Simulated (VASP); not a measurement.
Computed with PBE GGA, VASP's PBE PAW potentials (set 64) (plane waves; VASP).

VASP ran on this input.

### POSCAR
```
VO2
1
    4.5072000000     0.0000000000     0.0000000000
    0.0000000000     4.5072000000     0.0000000000
    0.0000000000     0.0000000000     3.0444500000
V O
2 4
Direct
  0.0000000000   0.0000000000   0.0000000000
  0.5000000000   0.5000000000   0.5000000000
  0.2996400000   0.2996400000   0.0000000000
  0.7003600000   0.7003600000   0.0000000000
  0.2003600000   0.7996400000   0.5000000000
  0.7996400000   0.2003600000   0.5000000000
```

INCAR:
```
! general
SYSTEM =VO2
PREC   =Accurate
ENCUT  =400
LREAL  =.False.   ! projection in real space or not
LASPH  =.True.   ! aspherical one-centre terms

! electronic loop
EDIFF  =1E-12
NELM   =100   ! most electronic steps
ALGO   =Normal   ! blocked Davidson
LMAXMIX=4

! smearing
ISMEAR =0
SIGMA  =0.1   ! width (eV)

! functional
GGA    =PE   ! PBE

! spin
ISPIN  =2

! ions
ISIF   =2

! output
LWAVE  =.False.
LCHARG =.False.
LORBIT =11   ! lm-projected
```

**KPOINTS**
```
Automatic mesh
0
Gamma
6 6 9
0 0 0
```

POTCAR, in this order: V_sv O (PBE.64 set). Program: vasp_std. The INCAR's line for the spin-polarised start is left out here.

The run wrote:

OSZICAR:
```
...
DAV:  12    -0.517578991492E+02   -0.18492E-02   -0.10709E-02  7488   0.565E-01    0.261E-01
DAV:  13    -0.517579833958E+02   -0.84247E-04   -0.56384E-04  7768   0.204E-01    0.185E-01
DAV:  14    -0.517577648343E+02    0.21856E-03   -0.32044E-04  7912   0.206E-01    0.889E-02
DAV:  15    -0.517577543919E+02    0.10442E-04   -0.14864E-04  7768   0.103E-01    0.426E-02
DAV:  16    -0.517577516633E+02    0.27286E-05   -0.54018E-05  8328   0.714E-02    0.153E-02
DAV:  17    -0.517577513121E+02    0.35122E-06   -0.54901E-06  7728   0.193E-02    0.114E-02
DAV:  18    -0.517577503297E+02    0.98238E-06   -0.27008E-06  7464   0.152E-02    0.326E-03
DAV:  19    -0.517577503226E+02    0.71032E-08   -0.30072E-07  7704   0.489E-03    0.104E-03
DAV:  20    -0.517577502814E+02    0.41198E-07   -0.38287E-08  6792   0.161E-03    0.467E-04
DAV:  21    -0.517577502933E+02   -0.11840E-07   -0.53576E-09  8032   0.626E-04    0.192E-04
DAV:  22    -0.517577502974E+02   -0.41200E-08   -0.69730E-10  7576   0.190E-04    0.116E-04
DAV:  23    -0.517577502961E+02    0.12969E-08   -0.34050E-10  7640   0.172E-04    0.338E-05
DAV:  24    -0.517577502958E+02    0.27558E-09   -0.11362E-10  8384   0.881E-05    0.169E-05
DAV:  25    -0.517577502950E+02    0.76216E-09   -0.11067E-11 11720   0.249E-05    0.826E-06
DAV:  26    -0.517577502958E+02   -0.77216E-09   -0.19533E-12 10952   0.116E-05    0.261E-06
DAV:  27    -0.517577502954E+02    0.41564E-09   -0.28423E-12  9520   0.431E-06    0.845E-07
DAV:  28    -0.517577502957E+02   -0.26830E-09   -0.20243E-12  9872   0.152E-06    0.756E-07
DAV:  29    -0.517577502960E+02   -0.34015E-09   -0.18742E-12  9176   0.639E-07    0.426E-07
DAV:  30    -0.517577502960E+02    0.56389E-10   -0.21683E-12  8696   0.676E-07    0.761E-08
DAV:  31    -0.517577502957E+02    0.27285E-09   -0.45233E-12  8968   0.224E-07    0.992E-08
DAV:  32    -0.517577502958E+02   -0.14734E-09   -0.13054E-12  8752   0.118E-07    0.381E-08
DAV:  33    -0.517577502953E+02    0.55752E-09   -0.27258E-12  8208   0.682E-08    0.135E-08
DAV:  34    -0.517577502955E+02   -0.24011E-09   -0.53176E-12  8376   0.240E-08    0.525E-09
DAV:  35    -0.517577502956E+02   -0.13370E-09   -0.26981E-12  7912   0.678E-09    0.288E-09
DAV:  36    -0.517577502957E+02   -0.24556E-10    0.47840E-13  7920   0.458E-09    0.185E-09
DAV:  37    -0.517577502955E+02    0.13097E-09    0.22593E-13  7856   0.288E-09    0.479E-10
DAV:  38    -0.517577502961E+02   -0.51296E-09   -0.16114E-13  7936   0.123E-09    0.701E-10
DAV:  39    -0.517577502951E+02    0.92405E-09   -0.17936E-12  7232   0.662E-10    0.597E-10
DAV:  40    -0.517577502952E+02   -0.12005E-09    0.19628E-13  7608   0.542E-10    0.467E-10
DAV:  41    -0.517577502961E+02   -0.86675E-09   -0.47923E-14  7176   0.323E-10    0.675E-10
DAV:  42    -0.517577502954E+02    0.66757E-09   -0.22448E-12  7664   0.475E-10    0.304E-10
DAV:  43    -0.517577502953E+02    0.16826E-09   -0.91010E-13  7432   0.355E-10    0.420E-10
DAV:  44    -0.517577502962E+02   -0.94860E-09   -0.44257E-13  7296   0.163E-10    0.739E-10
DAV:  45    -0.517577502957E+02    0.49477E-09   -0.31484E-12  7448   0.430E-10    0.196E-10
DAV:  46    -0.517577502958E+02   -0.31832E-10   -0.20156E-12  7432   0.255E-10    0.133E-10
DAV:  47    -0.517577502959E+02   -0.16280E-09    0.60720E-13  7256   0.115E-10    0.299E-10
DAV:  48    -0.517577502958E+02    0.94587E-10   -0.66497E-13  7200   0.108E-10    0.183E-10
DAV:  49    -0.517577502953E+02    0.49931E-09   -0.24684E-13  7528   0.124E-10    0.376E-10
DAV:  50    -0.517577502960E+02   -0.63665E-09   -0.53343E-13  7344   0.214E-10    0.357E-10
DAV:  51    -0.517577502962E+02   -0.19008E-09   -0.32211E-13  7312   0.265E-10    0.479E-10
DAV:  52    -0.517577502956E+02    0.54570E-09   -0.45925E-13  7328   0.133E-10    0.115E-10
DAV:  53    -0.517577502962E+02   -0.53842E-09    0.71150E-13  7432   0.193E-10    0.445E-10
DAV:  54    -0.517577502958E+02    0.35652E-09   -0.10160E-12  7464   0.187E-10    0.137E-10
DAV:  55    -0.517577502957E+02    0.14370E-09    0.64159E-13  7120   0.142E-10    0.439E-11
DAV:  56    -0.517577502958E+02   -0.13824E-09   -0.79813E-13  7088   0.103E-10    0.153E-10
DAV:  57    -0.517577502958E+02   -0.36380E-11    0.32537E-13  7288   0.117E-10    0.106E-10
DAV:  58    -0.517577502961E+02   -0.34197E-09   -0.17999E-12  7248   0.762E-11    0.551E-10
DAV:  59    -0.517577502957E+02    0.47203E-09    0.94357E-13  7296   0.182E-10    0.116E-10
DAV:  60    -0.517577502956E+02    0.28194E-10   -0.67601E-13  7208   0.205E-10    0.504E-11
DAV:  61    -0.517577502960E+02   -0.34197E-09   -0.13378E-14  7344   0.990E-11    0.299E-10
DAV:  62    -0.517577502957E+02    0.31469E-09    0.10796E-12  7312   0.131E-10    0.709E-11
DAV:  63    -0.517577502960E+02   -0.37926E-09   -0.37845E-13  7280   0.138E-10    0.403E-10
DAV:  64    -0.517577502960E+02    0.52751E-10   -0.13207E-12  7672   0.159E-10    0.346E-10
DAV:  65    -0.517577502960E+02    0.37289E-10   -0.14532E-12  7384   0.961E-11    0.317E-10
DAV:  66    -0.517577502960E+02   -0.72760E-10   -0.31044E-13  7072   0.675E-11    0.399E-10
DAV:  67    -0.517577502955E+02    0.53842E-09    0.16699E-12  7008   0.106E-10    0.182E-10
DAV:  68    -0.517577502954E+02    0.65484E-10   -0.16583E-12  7776   0.239E-10    0.201E-10
DAV:  69    -0.517577502961E+02   -0.68030E-09    0.98337E-13  7344   0.121E-10    0.472E-10
DAV:  70    -0.517577502962E+02   -0.88221E-10    0.10037E-12  7304   0.252E-10    0.575E-10
DAV:  71    -0.517577502956E+02    0.55024E-09   -0.10968E-12  7400   0.126E-10    0.141E-10
DAV:  72    -0.517577502957E+02   -0.45475E-10    0.11993E-13  7352   0.227E-10    0.448E-11
DAV:  73    -0.517577502962E+02   -0.49658E-09   -0.57856E-14  7216   0.112E-10    0.581E-10
DAV:  74    -0.517577502953E+02    0.83219E-09   -0.16189E-12  7088   0.229E-10    0.414E-10
DAV:  75    -0.517577502959E+02   -0.54206E-09   -0.90490E-13  7304   0.357E-10    0.338E-10
DAV:  76    -0.517577502962E+02   -0.31105E-09    0.30624E-13  7656   0.262E-10    0.582E-10
DAV:  77    -0.517577502956E+02    0.58299E-09   -0.45953E-13  7312   0.167E-10    0.149E-10
DAV:  78    -0.517577502956E+02   -0.18190E-10    0.33555E-14  7224   0.253E-10    0.100E-10
DAV:  79    -0.517577502956E+02    0.73669E-10   -0.74893E-13  7048   0.115E-10    0.162E-10
DAV:  80    -0.517577502959E+02   -0.30741E-09   -0.11876E-12  7000   0.927E-11    0.243E-10
DAV:  81    -0.517577502957E+02    0.19554E-09   -0.28941E-13  7288   0.163E-10    0.706E-11
DAV:  82    -0.517577502961E+02   -0.42019E-09    0.17711E-12  7344   0.126E-10    0.420E-10
DAV:  83    -0.517577502962E+02   -0.13733E-09   -0.50585E-13  7440   0.169E-10    0.619E-10
DAV:  84    -0.517577502957E+02    0.50022E-09   -0.20142E-12  7304   0.134E-10    0.140E-10
DAV:  85    -0.517577502962E+02   -0.45475E-09   -0.60186E-13  7464   0.225E-10    0.519E-10
DAV:  86    -0.517577502959E+02    0.27103E-09   -0.72139E-13  7624   0.203E-10    0.226E-10
DAV:  87    -0.517577502953E+02    0.65484E-09   -0.14285E-12  7136   0.137E-10    0.500E-10
DAV:  88    -0.517577502962E+02   -0.91040E-09    0.14221E-12  7304   0.274E-10    0.518E-10
DAV:  89    -0.517577502957E+02    0.50295E-09   -0.64143E-13  7456   0.359E-10    0.130E-10
DAV:  90    -0.517577502961E+02   -0.43838E-09   -0.66012E-13  7304   0.216E-10    0.427E-10
DAV:  91    -0.517577502955E+02    0.58299E-09   -0.25320E-12  7424   0.182E-10    0.233E-10
DAV:  92    -0.517577502952E+02    0.35834E-09   -0.11828E-12  7624   0.253E-10    0.513E-10
DAV:  93    -0.517577502960E+02   -0.84219E-09    0.96731E-13  7416   0.167E-10    0.418E-10
DAV:  94    -0.517577502958E+02    0.18645E-09   -0.11208E-12  7232   0.313E-10    0.109E-10
DAV:  95    -0.517577502959E+02   -0.12096E-09   -0.26172E-12  7400   0.156E-10    0.241E-10
DAV:  96    -0.517577502961E+02   -0.16098E-09    0.11551E-13  7144   0.971E-11    0.434E-10
DAV:  97    -0.517577502958E+02    0.32287E-09   -0.23442E-12  7224   0.135E-10    0.108E-10
DAV:  98    -0.517577502959E+02   -0.14461E-09    0.10958E-12  7720   0.173E-10    0.215E-10
DAV:  99    -0.517577502952E+02    0.69940E-09   -0.13175E-13  7144   0.115E-10    0.550E-10
DAV: 100    -0.517577502954E+02   -0.15916E-09   -0.17475E-12  7496   0.290E-10
   1 F= -.51757750E+02 E0= -.51743663E+02  d E =-.281754E-01  mag=     2.0000
```

**OUTCAR**
```
------------------------ aborting loop EDIFF was not reached (unconverged)  ----------------------------
  FORCE on cell =-STRESS in cart. coord.  units (eV):
  Direction    XX          YY          ZZ          XY          YZ          ZX
  --------------------------------------------------------------------------------------
  Total       -3.5332846     -3.5332846    -10.4532122      0.0000000      0.0000000      0.0000000
  in kB      -91.5306814    -91.5306814   -270.7932561      0.0000000      0.0000000      0.0000000
  external PRESSURE =    -151.2848730 kB  Pullay stress =       0.0000000 kB
  volume of cell :       61.85
      direct lattice vectors                 reciprocal lattice vectors
     4.507200000  0.000000000  0.000000000     0.221867235  0.000000000  0.000000000
     0.000000000  4.507200000  0.000000000     0.000000000  0.221867235  0.000000000
     0.000000000  0.000000000  3.044450000     0.000000000  0.000000000  0.328466554
  FREE ENERGIE OF THE ION-ELECTRON SYSTEM (eV)
  ---------------------------------------------------
  free  energy   TOTEN  =       -51.7577502954 eV

  energy  without entropy=      -51.7295748473  energy(sigma->0) =      -51.74366257

 total charge

# of ion       s       p       d       tot
------------------------------------------
    1        2.266   6.298   2.830  11.394
    2        2.266   6.298   2.830  11.394
    3        1.596   3.466   0.000   5.063
    4        1.596   3.466   0.000   5.063
    5        1.596   3.466   0.000   5.063
    6        1.596   3.466   0.000   5.063
--------------------------------------------------
tot         10.918  26.462   5.660  43.040

 magnetization (x)

# of ion       s       p       d       tot
------------------------------------------
    1        0.015   0.012   1.058   1.085
    2        0.015   0.012   1.058   1.085
    3       -0.002  -0.067   0.000  -0.069
    4       -0.002  -0.067   0.000  -0.069
    5       -0.002  -0.067   0.000  -0.069
    6       -0.002  -0.067   0.000  -0.069
--------------------------------------------------
tot          0.022  -0.245   2.116   1.893
```
(Selected blocks of OUTCAR.)

**stdout**
```
...
DAV:  81    -0.517577502957E+02    0.19554E-09   -0.28941E-13  7288   0.163E-10    0.706E-11
DAV:  82    -0.517577502961E+02   -0.42019E-09    0.17711E-12  7344   0.126E-10    0.420E-10
DAV:  83    -0.517577502962E+02   -0.13733E-09   -0.50585E-13  7440   0.169E-10    0.619E-10
DAV:  84    -0.517577502957E+02    0.50022E-09   -0.20142E-12  7304   0.134E-10    0.140E-10
DAV:  85    -0.517577502962E+02   -0.45475E-09   -0.60186E-13  7464   0.225E-10    0.519E-10
DAV:  86    -0.517577502959E+02    0.27103E-09   -0.72139E-13  7624   0.203E-10    0.226E-10
DAV:  87    -0.517577502953E+02    0.65484E-09   -0.14285E-12  7136   0.137E-10    0.500E-10
DAV:  88    -0.517577502962E+02   -0.91040E-09    0.14221E-12  7304   0.274E-10    0.518E-10
DAV:  89    -0.517577502957E+02    0.50295E-09   -0.64143E-13  7456   0.359E-10    0.130E-10
DAV:  90    -0.517577502961E+02   -0.43838E-09   -0.66012E-13  7304   0.216E-10    0.427E-10
DAV:  91    -0.517577502955E+02    0.58299E-09   -0.25320E-12  7424   0.182E-10    0.233E-10
DAV:  92    -0.517577502952E+02    0.35834E-09   -0.11828E-12  7624   0.253E-10    0.513E-10
DAV:  93    -0.517577502960E+02   -0.84219E-09    0.96731E-13  7416   0.167E-10    0.418E-10
DAV:  94    -0.517577502958E+02    0.18645E-09   -0.11208E-12  7232   0.313E-10    0.109E-10
DAV:  95    -0.517577502959E+02   -0.12096E-09   -0.26172E-12  7400   0.156E-10    0.241E-10
DAV:  96    -0.517577502961E+02   -0.16098E-09    0.11551E-13  7144   0.971E-11    0.434E-10
DAV:  97    -0.517577502958E+02    0.32287E-09   -0.23442E-12  7224   0.135E-10    0.108E-10
DAV:  98    -0.517577502959E+02   -0.14461E-09    0.10958E-12  7720   0.173E-10    0.215E-10
DAV:  99    -0.517577502952E+02    0.69940E-09   -0.13175E-13  7144   0.115E-10    0.550E-10
DAV: 100    -0.517577502954E+02   -0.15916E-09   -0.17475E-12  7496   0.290E-10

 -----------------------------------------------------------------------------
|                                                                             |
|           W    W    AA    RRRRR   N    N  II  N    N   GGGG   !!!           |
|           W    W   A  A   R    R  NN   N  II  NN   N  G    G  !!!           |
|           W    W  A    A  R    R  N N  N  II  N N  N  G       !!!           |
|           W WW W  AAAAAA  RRRRR   N  N N  II  N  N N  G  GGG   !            |
|           WW  WW  A    A  R   R   N   NN  II  N   NN  G    G                |
|           W    W  A    A  R    R  N    N  II  N    N   GGGG   !!!           |
|                                                                             |
|     The electronic self-consistency was not achieved in the given           |
|     number of steps (NELM). The forces and other quantities evaluated       |
|     might not be reliable so examine the results carefully. If you find     |
|     spurious results, we suggest increasing NELM, if you were close to      |
|     convergence or switching to a different ALGO or adjusting the           |
|     density mixing parameters otherwise.                                    |
|                                                                             |
 -----------------------------------------------------------------------------

   1 F= -.51757750E+02 E0= -.51743663E+02  d E =-.281754E-01  mag=     2.0000
```

Convergence was not reached.

At this cut-off the stress carries a Pulay error, which pulls relaxed volumes low. The run has a spin-polarised start. Other spin orders were not tried in this run.

The structure comes from a computed database's VO2 entry; how it stands against other phases isn't given here. The cell was not relaxed at this level. The run is one of a series of settings (EDIFF = 1E-12 against the base run), some of them coarse on purpose.
